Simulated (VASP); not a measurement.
# TaBr3 (Pm-3m) in VASP: single point with PBEsol

Aim: the single point of TaBr3 with PBEsol.

All numbers are computed with VASP 6.6.1; they aren't measurements. Logs are shortened: lines on timing, memory, paths and dates and some standing lists are left out, and cuts for length are marked.

### 1 The cell of the first run

Symmetry: Pm-3m, No. 221, cubic system. Conventional cell: a = 5.078 Å, b = 5.078 Å, c = 5.078 Å, α = 90.00°, β = 90.00°, γ = 90.00°. Within 3.4 Å of Ta (site symmetry m-3m) lie 6 Br at 2.54 Å. Br (site symmetry 4/mmm) has 2 Ta at 2.54 Å within 3.4 Å.

### 2 Single point, PBEsol

The input, POSCAR:

```
TaBr3
1.0
    5.0777545261      0.0000000000      0.0000000000
    0.0000000000      5.0777545261      0.0000000000
    0.0000000000      0.0000000000      5.0777545261
Ta Br
1 3
Direct
    0.0000000000      0.0000000000      0.0000000000
    0.0000000000      0.0000000000      0.5000000000
    0.0000000000      0.5000000000      0.0000000000
    0.5000000000      0.0000000000      0.0000000000
```

The input, INCAR.step1:

```
SYSTEM = TaBr3
PREC = Accurate ; ENCUT = 520
EDIFF = 1E-7 ; ISMEAR = -1
SIGMA = 0.03 ; LREAL = .FALSE.
LASPH = .TRUE. ; NELM = 80
ALGO = Normal ; ISIF = 2
LWAVE = .FALSE. ; LCHARG = .TRUE.
LMAXMIX = 4 ; GGA = PS
NBANDS = 24
```

The input, KPOINTS.step1:

```
regular mesh
0
G
  6 6 6
  0 0 0
```

The input, INCAR.step2:

```
SYSTEM = TaBr3
PREC = Accurate ; ENCUT = 520
EDIFF = 1E-7 ; ISMEAR = -5
SIGMA = 0.03 ; LREAL = .FALSE.
LASPH = .TRUE. ; NELM = 80
ALGO = Normal ; ISIF = 2
LWAVE = .FALSE. ; LCHARG = .FALSE.
LMAXMIX = 4 ; GGA = PS
LORBIT = 10 ; NBANDS = 24
NEDOS = 2001 ; ICHARG = 11
```

The input, KPOINTS.step2:

```
regular mesh
0
G
  9 9 9
  0 0 0
```

Potentials or basis: VASP PAW PBE potentials, release 64 (Ta_pv, Br).

The run is started by

```sh
cat potpaw_PBE.64/Ta_pv/POTCAR potpaw_PBE.64/Br/POTCAR > POTCAR
cp INCAR.step1 INCAR
cp KPOINTS.step1 KPOINTS
mpirun -np 1 vasp_std > vasp.out
cp INCAR.step2 INCAR
cp KPOINTS.step2 KPOINTS
mpirun -np 1 vasp_std > vasp.out
```

OUTCAR:

```text
SYSTEM = TaBr3
   PREC = Accurate
   ENCUT = 520
   EDIFF = 1E-7
   ISMEAR = -5
   LREAL = .FALSE.
   LASPH = .TRUE.
   NELM = 80
   ISIF = 2
   GGA = PS
   LORBIT = 10
   ICHARG = 11

 ion  position               nearest neighbor table
   1  0.000  0.000  0.000-   2 2.54   3 2.54   4 2.54   2 2.54   3 2.54   4 2.54
   2  0.000  0.000  0.500-   1 2.54   1 2.54
   3  0.000  0.500  0.000-   1 2.54   1 2.54
   4  0.500  0.000  0.000-   1 2.54   1 2.54

  LATTYP: Found a simple cubic cell.
 ALAT       =     5.0777545261

  Lattice vectors:

 A1 = (   5.0777545261,   0.0000000000,   0.0000000000)
 A2 = (   0.0000000000,   5.0777545261,   0.0000000000)
 A3 = (   0.0000000000,   0.0000000000,   5.0777545261)

Analysis of symmetry for initial positions (statically):
=====================================================================
 Subroutine PRICEL returns:
 Original cell was already a primitive cell.

 Routine SETGRP: Setting up the symmetry group for a
 simple cubic supercell.

 Subroutine GETGRP returns: Found 48 space group operations
 (whereof 48 operations were pure point group operations)
 out of a pool of 48 trial point group operations.

The static configuration has the point symmetry O_h .

Analysis of symmetry for dynamics (positions and initial velocities):
=====================================================================
 Subroutine PRICEL returns:
 Original cell was already a primitive cell.

 Routine SETGRP: Setting up the symmetry group for a
 simple cubic supercell.

 Subroutine GETGRP returns: Found 48 space group operations
 (whereof 48 operations were pure point group operations)
 out of a pool of 48 trial point group operations.

The dynamic configuration has the point symmetry O_h .

 Subroutine INISYM returns: Found 48 space group operations
 (whereof 48 operations are pure point group operations),
 and found     1 'primitive' translations

----------------------------------------------------------------------------------------

                                     Primitive cell

  volume of cell :     130.9227

  direct lattice vectors                    reciprocal lattice vectors
     5.077754526  0.000000000  0.000000000     0.196937444  0.000000000  0.000000000
     0.000000000  5.077754526  0.000000000     0.000000000  0.196937444  0.000000000
     0.000000000  0.000000000  5.077754526     0.000000000  0.000000000  0.196937444

  length of vectors
     5.077754526  5.077754526  5.077754526     0.196937444  0.196937444  0.196937444

  position of ions in fractional coordinates (direct lattice)
     0.000000000  0.000000000  0.000000000
     0.000000000  0.000000000  0.500000000
     0.000000000  0.500000000  0.000000000
     0.500000000  0.000000000  0.000000000

  ion indices of the primitive-cell ions
   primitive index   ion index
                 1           1
                 2           2
                 3           3
                 4           4

----------------------------------------------------------------------------------------

 KPOINTS: regular mesh

Automatic generation of k-mesh.
 Grid dimensions read from file:
 generate k-points for:    9    9    9

 Generating k-lattice:

  Cartesian coordinates                     Fractional coordinates (reciprocal lattice)
     0.021881938  0.000000000  0.000000000     0.111111111  0.000000000  0.000000000
     0.000000000  0.021881938  0.000000000     0.000000000  0.111111111  0.000000000
     0.000000000  0.000000000  0.021881938     0.000000000  0.000000000  0.111111111

  Length of vectors
     0.021881938  0.021881938  0.021881938

  Shift w.r.t. Gamma in fractional coordinates (k-lattice)
     0.000000000  0.000000000  0.000000000

 TETIRR: Found    353 inequivalent tetrahedra from     4374

 Subroutine IBZKPT returns following result:
 ===========================================

 Found     35 irreducible k-points:

 Following reciprocal coordinates:
            Coordinates               Weight
  0.000000  0.000000  0.000000      1.000000
  0.111111  0.000000  0.000000      6.000000
  0.222222  0.000000  0.000000      6.000000
  0.333333  0.000000  0.000000      6.000000
  0.444444  0.000000  0.000000      6.000000
  0.111111  0.111111  0.000000     12.000000
[... 16 lines left out ...]
  0.333333  0.333333  0.111111     24.000000
  0.444444  0.333333  0.111111     48.000000
 [... further k-points ...]
   k-points           NKPTS =     35   k-points in BZ     NKDIM =     35   number of bands    NBANDS=     24
   number of dos      NEDOS =   2001   number of ions     NIONS =      4
   total plane-waves  NPLWV =  64000
   dimension x,y,z NGX =    40 NGY =   40 NGZ =   40
   dimension x,y,z NGXF=    80 NGYF=   80 NGZF=   80
   ions per type =               1   3
   NGX,Y,Z   is equivalent  to a cutoff of  13.10, 13.10, 13.10 a.u.
   NGXF,Y,Z  is equivalent  to a cutoff of  26.19, 26.19, 26.19 a.u.
 SYSTEM =  TaBr3
   PREC   = accura    normal or accurate (medium, high low for compatibility)
   ISTART =      0    job   : 0-new  1-cont  2-samecut
   ICHARG =     11    charge: 1-file 2-atom 10-const
   ISPIN  =      1    spin polarized calculation?
   LNONCOLLINEAR =      F non collinear calculations
   LSORBIT =      F    spin-orbit coupling
   LASPH  =      T    aspherical Exc in radial PAW
   ENCUT  =  520.0 eV  38.22 Ry    6.18 a.u.   9.44  9.44  9.44*2*pi/ulx,y,z
   NELM   =     80;   NELMIN=  2; NELMDL=  0     # of ELM steps
   EDIFF  = 0.1E-06   stopping-criterion for ELM
   LREAL  =      F    real-space projection
   EDIFFG = 0.1E-05   stopping-criterion for IOM
   NSW    =      0    number of steps for IOM
   IBRION =     -1    ionic relax: 0-MD 1-quasi-New 2-CG
   NFREE  =      0    steps in history (QN), initial steepest desc. (CG)
   ISIF   =      2    stress and relaxation
   ISYM   =      2    0-nonsym 1-usesym 2-fastsym
   POTIM  = 0.5000    time-step for ionic-motion
   TEBEG  =    0.0;   TEEND  =   0.0 temperature during run
   PSTRESS=    0.0 pullay stress
   NELECT =      32.0000    total number of electrons
   NUPDOWN=      -1.0000    fix difference up-down
   EMIN   =  10.00;   EMAX   =-10.00  energy-range for DOS
   EFERMI =   0.00;   METHOD = LEGACY
   ISMEAR =    -5;   SIGMA  =   0.03  broadening in eV -4-tet -1-fermi 0-gaus
   EFERMI_NEDOS =   21; number of points for ismear=-14 and -15
   IALGO  =     38    algorithm
   IMIX   =      4    mixing-type and parameters
     AMIX     =   0.40;   BMIX     =  1.00
     AMIX_MAG =   1.60;   BMIX_MAG =  1.00
  volume/ion in A,a.u.               =      32.73       220.88
  Fermi-wavevector in a.u.,A,eV,Ry     =   1.023575  1.934277 14.254910  1.047706
  Thomas-Fermi vector in A             =   2.157316
   LORBIT       =     10    0 simple, 1 ext, 2 COOP (PROOUT), +10 PAW based schemes
   GGA     = PS    functional components
   LHFCALC =     F    Hartree Fock is set to
   AEXX    =    0.0000 exact exchange contribution
   IVDW    =     0    specifies the selected vdW correction
   LEPSILON=     F    determine dielectric tensor
   LRPA    =     F    only Hartree local field effects (RPA)
 non-spin polarized calculation
 Fermi weights with tetrahedron method with Bloechl corrections
  energy-cutoff  :      520.00
  volume of cell :      130.92
 maximum number of plane-waves:      3575
 NGX is ok and might be reduce to    40

 number of electron      32.0000003 magnetization

 Free energy of the ion-electron system (eV)
  ---------------------------------------------------
  ext. energy  EPLUGINS =         0.00000000
  ---------------------------------------------------
  free energy    TOTEN  =       -19.76381213 eV

  energy without entropy =      -19.76381213  energy(sigma->0) =      -19.76381213

 E-fermi :   2.2444     XC(G=0):  -8.0161

 val. band max:        2.3168328599   @ k =   0.3333   0.3333   0.0000
 cond. band min:       2.1770809435   @ k =   0.2222   0.2222   0.2222
 fundamental gap:     -0.1397519164
 Fermi energy:         2.2443919866

 k-point     1 :       0.0000    0.0000    0.0000
  band No.  band energies     occupation
      1     -33.8855      2.00000
      2     -33.8855      2.00000
      3     -33.8855      2.00000
      4     -15.1049      2.00000
      5     -14.2700      2.00000
      6     -14.2700      2.00000
[... 16 lines left out ...]
     23       7.7865      0.00000
     24       7.7865      0.00000

 k-point     2 :       0.1111    0.0000    0.0000
  band No.  band energies     occupation
      1     -33.8861      2.00000
      2     -33.8854      2.00000
      3     -33.8854      2.00000
      4     -15.0749      2.00000
      5     -14.2691      2.00000
      6     -14.2652      2.00000
[... 16 lines left out ...]
     23       7.8070      0.00000
     24       7.9617      0.00000

 k-point     3 :       0.2222    0.0000    0.0000
  band No.  band energies     occupation
      1     -33.8877      2.00000
      2     -33.8854      2.00000
      3     -33.8854      2.00000
      4     -14.9983      2.00000
      5     -14.2670      2.00000
      6     -14.2516      2.00000
[... 16 lines left out ...]
     23       7.8361      0.00000
     24       8.4611      0.00000
[... 514 lines left out ...]
 k-point    23 :       0.3333    0.3333    0.1111
  band No.  band energies     occupation
      1     -33.8893      2.00000
      2     -33.8893      2.00000
      3     -33.8857      2.00000
      4     -14.6621      2.00000
      5     -14.2306      2.00000
      6     -14.2190      2.00000
[... 16 lines left out ...]
     23       8.1125      0.00000
     24       8.6514      0.00000

 k-point    24 :       0.4444    0.3333    0.1111
  band No.  band energies     occupation
      1     -33.8904      2.00000
      2     -33.8892      2.00000
      3     -33.8857      2.00000
      4     -14.6002      2.00000
      5     -14.2239      2.00000
      6     -14.2066      2.00000
[... 16 lines left out ...]
     23       8.3940      0.00000
     24       8.6537      0.00000

 [... further k-points ...]

------------------------ aborting loop because EDIFF is reached ----------------------------------------

  FORCE on cell =-STRESS in cart. coord.  units (eV):
  Direction    XX          YY          ZZ          XY          YZ          ZX
  --------------------------------------------------------------------------------------
  -------------------------------------------------------------------------------------
  Total        0.0571382      0.0571382      0.0571382      0.0000000     -0.0000000      0.0000000
  in kB        0.6992330      0.6992330      0.6992330      0.0000000     -0.0000000      0.0000000
  external PRESSURE =       0.6992330 kB  Pullay stress =       0.0000000 kB

 VOLUME and BASIS-vectors are now :
 -----------------------------------------------------------------------------
  energy-cutoff  :      520.00
  volume of cell :      130.92
      direct lattice vectors                 reciprocal lattice vectors
     5.077754526  0.000000000  0.000000000     0.196937444  0.000000000  0.000000000
     0.000000000  5.077754526  0.000000000     0.000000000  0.196937444  0.000000000
     0.000000000  0.000000000  5.077754526     0.000000000  0.000000000  0.196937444

 POSITION                                       TOTAL-FORCE (eV/Angst)
 -----------------------------------------------------------------------------------
      0.00000      0.00000      0.00000         0.000000      0.000000      0.000000
      0.00000      0.00000      2.53888         0.000000      0.000000      0.000000
      0.00000      2.53888      0.00000         0.000000      0.000000      0.000000
      2.53888      0.00000      0.00000         0.000000      0.000000      0.000000
 -----------------------------------------------------------------------------------
    total drift:                                0.000000      0.000000     -0.000000

  FREE ENERGIE OF THE ION-ELECTRON SYSTEM (eV)
  ---------------------------------------------------
  free  energy   TOTEN  =       -19.7638121260 eV

  energy  without entropy=      -19.7638121260  energy(sigma->0) =      -19.76381213

 total charge

# of ion       s       p       d       tot
------------------------------------------
    1        0.244   6.126   2.396   8.766
    2        1.593   3.262   0.042   4.896
    3        1.593   3.262   0.042   4.896
    4        1.593   3.262   0.042   4.896
--------------------------------------------------
tot          5.022  15.911   2.521  23.455
```

Run time: 1.7 min. Hardware: 1 thread of Intel Xeon Platinum 8259CL at 2.50GHz (Skylake/Cascade Lake), shared host; peak memory 0.28 GiB.

What came out:

| Property | Result |
| --- | --- |
| Valence electrons inside the program's atomic spheres | Ta 8.77; Br 4.90 |

Levels at points of the mesh, in eV from the Fermi level:
```csv
k point,band 12,band 13,band 14,band 15,band 16,band 17,band 18,band 19,band 20,band 21
"(0.00, 0.00, 0.00)",-3.70,-3.39,-3.39,-3.39,-1.42,-1.42,-1.42,0.34,0.34,1.36
```

Caveat: the PAW data sets were made with another functional, which shifts forces and pressure a little; spin-orbit coupling is left out, which moves the levels of the heavy elements; tetrahedron occupations give inexact forces and stress in metals.
